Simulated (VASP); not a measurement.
Level of theory: PBE GGA with D3 dispersion (Becke-Johnson damping), VASP's PBE PAW potentials (set 64) (plane waves; VASP).

VASP ran on this input.

### POSCAR
```
PtSe2 monolayer
1
    3.6331786489     0.0000000000     0.0000000000
   -1.8165893244     3.1464252388     0.0000000000
    0.0000000000     0.0000000000    18.8189066456
Se Pt
2 1
Direct
  0.6666670000   0.3333330000   0.4273279274
  0.3333330000   0.6666670000   0.5726720726
  0.0000000000   0.0000000000   0.5000000000
```

KPOINTS:
```
kpoints
0
gamma
  12 12 1
```

**KPOINTS_OPT**
```
k-points along high-symmetry lines
15
Line-mode
Reciprocal
  0.000000   0.000000   0.000000 ! GAMMA
  0.500000   0.000000   0.000000 ! M

  0.500000   0.000000   0.000000 ! M
  0.333333   0.333333   0.000000 ! K

  0.333333   0.333333   0.000000 ! K
  0.000000   0.000000   0.000000 ! GAMMA
```

INCAR:
```
# general
SYSTEM  = PtSe2 monolayer
PREC    = Accurate
ENCUT   = 400
LREAL   = .False.   # projection in real space or not
LASPH   = .True.   # aspherical one-centre terms
ISYM    = 0

# electronic loop
EDIFF   = 1E-6
NELM    = 100
ALGO    = Normal   # blocked Davidson
LMAXMIX = 6

# smearing
ISMEAR  = 0   # Gaussian
SIGMA   = 0.05   # width (eV)

# functional
GGA     = PE
IVDW    = 12   # D3, Becke-Johnson

# ions
ISIF    = 2   # forces and stress, cell fixed

# output
LWAVE   = .False.
LCHARG  = .False.
LORBIT  = 11
LVHAR   = .True.

# other
LDIPOL  = .True.
IDIPOL  = 3
DIPOL   = 0.5 0.5 0.5
```

POTCAR, in this order: Se Pt (PBE.64 set). Program: vasp_std.

Output of the run:

File OSZICAR:
```
       N       E                     dE             d eps       ncg     rms          rms(c)
DAV:   1     0.152157025774E+03    0.15216E+03   -0.69281E+03  2220   0.896E+02
DAV:   2    -0.112594473330E+01   -0.15328E+03   -0.14815E+03  3400   0.183E+02
DAV:   3    -0.148663020350E+02   -0.13740E+02   -0.13625E+02  2857   0.669E+01
DAV:   4    -0.150690470652E+02   -0.20275E+00   -0.20241E+00  2811   0.933E+00
DAV:   5    -0.150730015499E+02   -0.39545E-02   -0.39541E-02  3040   0.122E+00    0.131E+01
DAV:   6    -0.144137080930E+02    0.65929E+00   -0.47764E+00  2535   0.221E+01    0.728E+00
DAV:   7    -0.142703467636E+02    0.14336E+00   -0.12111E+00  2612   0.118E+01    0.334E+00
DAV:   8    -0.142300795536E+02    0.40267E-01   -0.83458E-02  2983   0.314E+00    0.695E-01
DAV:   9    -0.142280787394E+02    0.20008E-02   -0.20679E-02  3102   0.136E+00    0.225E-01
DAV:  10    -0.142280245708E+02    0.54169E-04   -0.19323E-03  3004   0.415E-01    0.969E-02
DAV:  11    -0.142280668708E+02   -0.42300E-04   -0.48019E-05  2864   0.597E-02    0.394E-02
DAV:  12    -0.142280832492E+02   -0.16378E-04   -0.67804E-05  2696   0.772E-02    0.105E-02
DAV:  13    -0.142281030488E+02   -0.19800E-04   -0.57908E-06  2563   0.175E-02    0.482E-03
DAV:  14    -0.142281396789E+02   -0.36630E-04   -0.10193E-05  2535   0.137E-02    0.383E-03
DAV:  15    -0.142281545059E+02   -0.14827E-04   -0.35345E-06  2073   0.892E-03    0.296E-03
DAV:  16    -0.142281631952E+02   -0.86893E-05   -0.12050E-06  2098   0.594E-03    0.199E-03
DAV:  17    -0.142281679496E+02   -0.47544E-05   -0.45330E-07  2167   0.305E-03    0.134E-03
DAV:  18    -0.142281711239E+02   -0.31743E-05   -0.19511E-07  2335   0.326E-03    0.479E-04
DAV:  19    -0.142281740554E+02   -0.29316E-05   -0.10817E-07  2223   0.112E-03    0.497E-04
DAV:  20    -0.142281763326E+02   -0.22772E-05   -0.42320E-08  2223   0.119E-03    0.155E-04
DAV:  21    -0.142281778133E+02   -0.14807E-05   -0.31787E-08  2013   0.672E-04    0.173E-04
DAV:  22    -0.142281783747E+02   -0.56140E-06   -0.97646E-09  2048   0.428E-04
   1 F= -.15156549E+02 E0= -.15156549E+02  d E =-.195312E-11
       N       E                     dE             ncg
```

### OUTCAR
```
------------------------ aborting loop because EDIFF is reached ----------------------------------------
 Edisp (eV)   -0.92837
  FORCE on cell =-STRESS in cart. coord.  units (eV):
  Direction    XX          YY          ZZ          XY          YZ          ZX
  --------------------------------------------------------------------------------------
  Total       1.33332     1.33329    -0.05265    -0.00002    -0.00003     0.00004
  in kB       9.92991     9.92968    -0.39215    -0.00017    -0.00020     0.00033
  external pressure =        6.49 kB  Pullay stress =        0.00 kB
  volume of cell :      215.13
      direct lattice vectors                 reciprocal lattice vectors
     3.633178649  0.000000000  0.000000000     0.275241076  0.158910497  0.000000000
    -1.816589324  3.146425239  0.000000000     0.000000000  0.317820995  0.000000000
     0.000000000  0.000000000 18.818906646     0.000000000  0.000000000  0.053138050
 POSITION                                       TOTAL-FORCE (eV/Angst)
 -----------------------------------------------------------------------------------
      1.81659      1.04881      8.04184        -0.000016      0.000010      0.006799
     -0.00000      2.09762     10.77706         0.000016     -0.000010     -0.006795
      0.00000      0.00000      9.40945         0.000000      0.000000     -0.000004
 -----------------------------------------------------------------------------------
    total drift:                               -0.000000      0.000000     -0.000005
  FREE ENERGIE OF THE ION-ELECTRON SYSTEM (eV)
  ---------------------------------------------------
  free  energy   TOTEN  =       -15.1565489107 eV

  energy  without entropy=      -15.1565489107  energy(sigma->0) =      -15.15654891

 total charge

# of ion       s       p       d       tot
------------------------------------------
    1        1.477   2.262   0.058   3.798
    2        1.477   2.262   0.058   3.798
    3        0.684   0.718   8.011   9.413
--------------------------------------------------
tot          3.638   5.242   8.127  17.008
```
(Selected blocks of OUTCAR.)

OUTCAR:
```
 val. band max:       -2.3381274931   @ k =  -0.0833   0.0833   0.0000

 cond. band min:      -1.0739198796   @ k =   0.5000   0.2500   0.0000


 Fermi energy:        -2.1127561873

 k-point     1 :       0.0000    0.0000    0.0000
  band No.  band energies     occupation
      1     -16.6303      2.00000
      2     -14.9339      2.00000
      3      -7.8564      2.00000
      4      -7.5492      2.00000
      5      -7.5492      2.00000
      6      -5.4161      2.00000
      7      -5.4161      2.00000
      8      -3.9336      2.00000
      9      -3.3220      2.00000
     10      -2.3443      2.00000
     11      -2.3443      2.00000
     12       0.5594      0.00000
     13       0.5595      0.00000
     14       2.0525      0.00000
     15       2.7651      0.00000

 k-point     2 :       0.0833   -0.0000    0.0000
  band No.  band energies     occupation
      1     -16.5505      2.00000
      2     -14.9304      2.00000
      3      -7.7738      2.00000
      4      -7.5819      2.00000
      5      -7.5054      2.00000
      6      -5.5242      2.00000
      7      -5.4689      2.00000
      8      -4.1371      2.00000
      9      -3.1852      2.00000
     10      -2.4605      2.00000
     11      -2.3381      2.00000
     12       0.0340      0.00000
     13       0.4402      0.00000
     14       2.2997      0.00000
     15       2.8813      0.00000

 k-point     3 :       0.0000    0.0833    0.0000
  band No.  band energies     occupation
      1     -16.5505      2.00000
      2     -14.9304      2.00000
      3      -7.7738      2.00000
      4      -7.5819      2.00000
      5      -7.5054      2.00000
      6      -5.5242      2.00000
      7      -5.4689      2.00000
      8      -4.1371      2.00000
      9      -3.1852      2.00000
     10      -2.4605      2.00000
     11      -2.3381      2.00000
     12       0.0340      0.00000
     13       0.4402      0.00000
     14       2.2997      0.00000
     15       2.8813      0.00000
...
```

The cell holds a wide vacuum, so values per volume refer to the whole cell. Unless said otherwise, spin-orbit coupling is left out, though it shifts the bands of the heavy elements here.

The cell is a sheet with vacuum, built from a generated structure and compressed by 2% along both in-plane directions, so the stress and band edges are those of a strained monolayer.
